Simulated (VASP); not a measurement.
All values below come from PBE GGA with D3 dispersion (zero damping), VASP's PBE PAW potentials (set 64) (plane waves; VASP).

The input files of a VASP run:

### INCAR
```
! general
SYSTEM =Ni3Si
PREC   =Accurate
ENCUT  =520
LREAL  =.False.
LASPH  =.True.
ICHARG =11

! electronic loop
EDIFF  =1E-7
NELM   =100
ALGO   =Normal
LMAXMIX=4

! smearing
ISMEAR =0
SIGMA  =0.05

! functional
GGA    =PE
IVDW   =11

! output
LWAVE  =.False.
LCHARG =.False.
LORBIT =11
```

### POSCAR
```
Ni3Si
1
    3.4665804525     0.0000000000     0.0000000000
    0.0000000000     3.4665804525     0.0000000000
    0.0000000000     0.0000000000     3.4665804525
Si Ni
1 3
Direct
  0.0000000000   0.0000000000   0.0000000000
  0.0000000000   0.5000000000   0.5000000000
  0.5000000000   0.0000000000   0.5000000000
  0.5000000000   0.5000000000   0.0000000000
```

File KPOINTS:
```
k-points along high-symmetry lines
15
Line-mode
Reciprocal
  0.000000   0.000000   0.000000 ! GAMMA
  0.000000   0.500000   0.000000 ! X

  0.000000   0.500000   0.000000 ! X
  0.500000   0.500000   0.000000 ! M

  0.500000   0.500000   0.000000 ! M
  0.000000   0.000000   0.000000 ! GAMMA

  0.000000   0.000000   0.000000 ! GAMMA
  0.500000   0.500000   0.500000 ! R

  0.500000   0.500000   0.500000 ! R
  0.000000   0.500000   0.000000 ! X

  0.500000   0.500000   0.500000 ! R
  0.500000   0.500000   0.000000 ! M
```

POTCAR, in this order: Si Ni (PBE.64 set). Program: vasp_std. Read from the step before: CHGCAR.

The resulting files:

### OUTCAR
```
 ion  position               nearest neighbor table
   1  0.000  0.000  0.000-   2 2.45   3 2.45   4 2.45   2 2.45   3 2.45   2 2.45   4 2.45   2 2.45
                             3 2.45   4 2.45   3 2.45   4 2.45
   2  0.000  0.500  0.500-   1 2.45   3 2.45   4 2.45   1 2.45   4 2.45   1 2.45   3 2.45   1 2.45
                             3 2.45   4 2.45   4 2.45   3 2.45
   3  0.500  0.000  0.500-   1 2.45   2 2.45   4 2.45   1 2.45   4 2.45   2 2.45   4 2.45   4 2.45
                             1 2.45   2 2.45   1 2.45   2 2.45
   4  0.500  0.500  0.000-   1 2.45   2 2.45   3 2.45   2 2.45   3 2.45   1 2.45   3 2.45   3 2.45
                             1 2.45   2 2.45   2 2.45   1 2.45
  LATTYP: Found a simple cubic cell.
 ALAT       =     3.4665804525
 Subroutine PRICEL returns:
 Original cell was already a primitive cell.
 Subroutine GETGRP returns: Found 48 space group operations
The static configuration has the point symmetry O_h .
The dynamic configuration has the point symmetry O_h .
 Subroutine INISYM returns: Found 48 space group operations
   k-points           NKPTS =     90   k-points in BZ     NKDIM =     90   number of bands    NBANDS=     21
   number of dos      NEDOS =    301   number of ions     NIONS =      4
   total plane-waves  NPLWV =  21952
   dimension x,y,z NGX =    28 NGY =   28 NGZ =   28
   dimension x,y,z NGXF=    56 NGYF=   56 NGZF=   56
   ions per type =               1   3
   PREC   = accura    normal or accurate (medium, high low for compatibility)
   ISTART =      0    job   : 0-new  1-cont  2-samecut
...
```

**OSZICAR**
```
       N       E                     dE             d eps       ncg     rms          rms(c)
DAV:   1     0.192910170295E+03    0.19291E+03   -0.16262E+04  3804   0.222E+03
DAV:   2    -0.133089525597E+02   -0.20622E+03   -0.19933E+03  3780   0.370E+02
DAV:   3    -0.224324628740E+02   -0.91235E+01   -0.87238E+01  4130   0.103E+02
DAV:   4    -0.226177819826E+02   -0.18532E+00   -0.18405E+00  4336   0.127E+01
DAV:   5    -0.226244855073E+02   -0.67035E-02   -0.66995E-02  4782   0.223E+00
DAV:   6    -0.226247860106E+02   -0.30050E-03   -0.30050E-03  5158   0.425E-01
DAV:   7    -0.226247940377E+02   -0.80271E-05   -0.80260E-05  4991   0.539E-02
DAV:   8    -0.226247941312E+02   -0.93505E-07   -0.94617E-07  3290   0.479E-03
   1 F= -.24290099E+02 E0= -.24287479E+02  d E =-.523898E-02
```

OUTCAR:
```
 val. band max:       11.1438565405   @ k =   0.1071   0.1071   0.0000

 cond. band min:      11.1606319428   @ k =   0.0714   0.5000   0.0000



 k-point     1 :       0.0000    0.0000    0.0000
  band No.  band energies     occupation
      1      -1.0265      2.00000
      2       6.0877      2.00000
      3       6.9160      2.00000
      4       6.9160      2.00000
      5       7.4626      2.00000
      6       7.4626      2.00000
      7       7.4626      2.00000
      8       9.5483      2.00000
      9       9.5483      2.00000
     10       9.5483      2.00000
     11      10.2467      2.00000
     12      10.2467      2.00000
     13      10.2467      2.00000
     14      10.5258      2.00000
     15      10.5258      2.00000
     16      10.8632      2.00000
     17      11.2142      0.06441
     18      11.2142      0.06441
     19      11.2142      0.06441
     20      16.3243      0.00000
     21      17.6608      0.00000

 k-point     2 :       0.0000    0.0357    0.0000
  band No.  band energies     occupation
      1      -1.0111      2.00000
      2       6.0925      2.00000
      3       6.8944      2.00000
      4       6.9271      2.00000
      5       7.4615      2.00000
      6       7.4615      2.00000
      7       7.4672      2.00000
      8       9.5085      2.00000
      9       9.5085      2.00000
     10       9.5432      2.00000
     11      10.1845      2.00000
     12      10.2721      2.00000
     13      10.2721      2.00000
     14      10.5261      2.00000
     15      10.5369      2.00000
     16      10.8566      2.00000
     17      11.2142      0.06435
     18      11.2421      0.00836
     19      11.2421      0.00836
     20      16.3675      0.00000
     21      17.6586      0.00000

 k-point     3 :       0.0000    0.0714    0.0000
  band No.  band energies     occupation
      1      -0.9649      2.00000
      2       6.1043      2.00000
      3       6.8302      2.00000
      4       6.9602      2.00000
...
```

The density is held fixed in this step, so its total energy and stress have no physical meaning. The crystal is a metal: the lines "val. band max" and "cond. band min" only give the sampled levels on either side of the Fermi level, not the edges of a gap. That Fermi level and the occupations come from the k-points on the path, not from a uniform mesh.

The compound is Ni3Si in the L1_2 structure. It was relaxed first. The run is not spin-polarised, so no magnetic state was tried.
